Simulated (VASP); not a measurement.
Given:

```
CELL_PARAMETERS angstrom
      0.00000     2.11464     2.11464
      2.11464     0.00000     2.11464
      2.11464     2.11464     0.00000
ATOMIC_POSITIONS crystal
  Li 0.00000 0.00000 0.00000
```

The numbers are results of LDA (Ceperley-Alder, Perdew-Zunger), VASP's LDA PAW potentials (set 64) (plane waves; VASP), not measurements. Run with 520 eV cut-off, 17×17×17 Γ-centred mesh, tetrahedra with Blöchl corrections, potentials Li_sv.

Tabulate the total density of states (states/eV per cell) against energy (eV; zero at the valence-band maximum or, without a gap, the Fermi level).

```
E (eV) | DOS (states/eV)
    -9.98 |  0.00
    -9.38 |  0.00
    -8.90 |  0.00
    -8.30 |  0.00
    -7.70 |  0.00
    -7.22 |  0.00
    -6.62 |  0.00
    -6.02 |  0.00
    -5.54 |  0.00
    -4.94 |  0.00
    -4.34 |  0.00
    -3.86 |  0.00
    -3.26 | #### 0.12
    -2.66 | ####### 0.20
    -2.18 | ######## 0.25
    -1.58 | ########## 0.30
    -0.98 | ############ 0.35
    -0.50 | ############# 0.40
     0.10 | ################# 0.51
     0.70 | ############## 0.44
     1.18 | ############# 0.40
     1.78 | ########### 0.35
     2.38 | ####### 0.22
     2.86 | ## 0.05
     3.46 | ############################## 0.92
```
Within 2 eV below the Fermi level the largest weight inside VASP's projection spheres is Li p, then Li s.

The structure comes from a computed database's Li entry (Fm-3m); how it stands against other phases isn't given here. It was relaxed first, which changed the volume by -7 %.
